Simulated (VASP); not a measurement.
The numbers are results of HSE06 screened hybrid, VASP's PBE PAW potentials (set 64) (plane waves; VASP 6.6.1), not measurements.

Input for VASP

File POSCAR:
```
TlCl
7.674940
  0.5000000000   0.0000000000   0.0000000000
  0.0000000000   0.5000000000   0.0000000000
  0.0000000000   0.0000000000   0.5000000000
Tl Cl
1 1
Cartesian
  0.0002775000  -0.0002425000   0.0007425000
  0.2497225000   0.2502425000   0.2492575000
```

INCAR:
```
SYSTEM = TlCl
PREC = Accurate; ENCUT = 300; LREAL = F
LASPH = T; ISYM = 3
EDIFF = 1E-6; NELM = 100; ALGO = Normal
LMAXMIX = 4
ISMEAR = 0; SIGMA = 0.01
GGA = PE; LHFCALC = T; AEXX = 0.25
HFSCREEN = 0.2; PRECFOCK = Fast
ISIF = 2
LWAVE = F; LCHARG = F
```

File KPOINTS:
```
K-points
0
G
 6 6 6
0.5 0.5 0.5
```

POTCAR, in this order: Tl_d Cl (PBE.64 set). Program: vasp_std.

The run wrote:

File OSZICAR:
```
       N       E                     dE             d eps       ncg     rms          rms(c)
DAV:   1    -0.258566340753E+04   -0.25857E+04   -0.80904E+03  3422   0.805E+02
DAV:   2    -0.265664059238E+04   -0.70977E+02   -0.68950E+02  3786   0.196E+02
DAV:   3    -0.265921366687E+04   -0.25731E+01   -0.25691E+01  3234   0.346E+01
DAV:   4    -0.265923024671E+04   -0.16580E-01   -0.16579E-01  3798   0.341E+00
DAV:   5    -0.757732349836E+01    0.26517E+04   -0.91400E+00  3048   0.271E+01    0.434E+00
DAV:   6    -0.719441280724E+01    0.38291E+00   -0.10962E+00  3078   0.804E+00    0.213E+00
DAV:   7    -0.718636784679E+01    0.80450E-02   -0.34729E-01  3108   0.300E+00    0.182E+00
DAV:   8    -0.718731906309E+01   -0.95122E-03   -0.31102E-02  3234   0.889E-01    0.121E+00
DAV:   9    -0.718319175142E+01    0.41273E-02   -0.27343E-03  3432   0.366E-01    0.633E-01
DAV:  10    -0.718201327575E+01    0.11785E-02   -0.15561E-03  3318   0.265E-01    0.303E-01
DAV:  11    -0.718170237543E+01    0.31090E-03   -0.37148E-04  3438   0.150E-01    0.154E-01
DAV:  12    -0.718160414024E+01    0.98235E-04   -0.13443E-04  3348   0.920E-02    0.855E-02
DAV:  13    -0.718158288607E+01    0.21254E-04   -0.59719E-05  3324   0.592E-02    0.508E-02
DAV:  14    -0.718158172424E+01    0.11618E-05   -0.19257E-05  3330   0.356E-02    0.315E-02
DAV:  15    -0.718158353171E+01   -0.18075E-05   -0.62840E-06  3360   0.210E-02    0.201E-02
DAV:  16    -0.718158509395E+01   -0.15622E-05   -0.24182E-06  3064   0.132E-02    0.132E-02
DAV:  17    -0.718158606674E+01   -0.97280E-06   -0.10163E-06  2376   0.856E-03
   1 F= -.71815861E+01 E0= -.71815861E+01  d E =-.319913E-60
```

### OUTCAR
```
------------------------ aborting loop because EDIFF is reached ----------------------------------------
  FORCE on cell =-STRESS in cart. coord.  units (eV):
  Direction    XX          YY          ZZ          XY          YZ          ZX
  --------------------------------------------------------------------------------------
  Total        0.1061474      0.1061430      0.1061671     -0.0000354     -0.0000945      0.0001088
  in kB        3.0094363      3.0093114      3.0099925     -0.0010039     -0.0026779      0.0030837
  external PRESSURE =       3.0095801 kB  Pullay stress =       0.0000000 kB
  volume of cell :       56.51
      direct lattice vectors                 reciprocal lattice vectors
     3.837470000  0.000000000  0.000000000     0.260588356  0.000000000  0.000000000
     0.000000000  3.837470000  0.000000000     0.000000000  0.260588356  0.000000000
     0.000000000  0.000000000  3.837470000     0.000000000  0.000000000  0.260588356
  FREE ENERGIE OF THE ION-ELECTRON SYSTEM (eV)
  ---------------------------------------------------
  free  energy   TOTEN  =        -7.1815860667 eV

  energy  without entropy=       -7.1815860667  energy(sigma->0) =       -7.18158607

  exchange ACFDT corr.  =         0.00000000  see jH, gK, PRB 81, 115126
```
(Selected blocks of OUTCAR.)

**OUTCAR**
```
 val. band max:        1.8013052631   @ k =  -0.0833   0.4167   0.0833

 cond. band min:       5.6911913714   @ k =   0.0833  -0.0833   0.4167


 Fermi energy:         1.9161449576

 k-point     1 :       0.0833    0.0833    0.0833
  band No.  band energies     occupation
      1     -13.1447      2.00000
      2      -9.0362      2.00000
      3      -9.0362      2.00000
      4      -8.8301      2.00000
      5      -8.8289      2.00000
      6      -8.8289      2.00000
      7      -2.8042      2.00000
      8       0.1578      2.00000
      9       0.1579      2.00000
     10       0.7549      2.00000
     11       9.9554      0.00000
     12      10.0132      0.00000
     13      10.0183      0.00000
     14      12.1900      0.00000

 k-point     2 :      -0.0833    0.0833    0.0833
  band No.  band energies     occupation
      1     -13.1447      2.00000
      2      -9.0362      2.00000
      3      -9.0362      2.00000
      4      -8.8301      2.00000
      5      -8.8289      2.00000
      6      -8.8289      2.00000
      7      -2.8041      2.00000
      8       0.1578      2.00000
      9       0.1579      2.00000
     10       0.7549      2.00000
     11       9.9536      0.00000
     12      10.0135      0.00000
     13      10.0199      0.00000
     14      12.1896      0.00000

 k-point     3 :      -0.0833   -0.0833    0.0833
  band No.  band energies     occupation
      1     -13.1447      2.00000
      2      -9.0362      2.00000
      3      -9.0362      2.00000
      4      -8.8301      2.00000
      5      -8.8289      2.00000
      6      -8.8289      2.00000
      7      -2.8042      2.00000
      8       0.1578      2.00000
      9       0.1579      2.00000
     10       0.7549      2.00000
     11       9.9550      0.00000
     12      10.0133      0.00000
     13      10.0186      0.00000
     14      12.1899      0.00000

 k-point     4 :       0.0833   -0.0833    0.0833
  band No.  band energies     occupation
...
```

At this cut-off the stress carries a Pulay error, which pulls relaxed volumes low. Unless said otherwise, spin-orbit coupling is left out, though it shifts the bands of the heavy elements here.

The structure comes from a computed database's TlCl entry; how it stands against other phases isn't given here. The cell was not relaxed at this level.
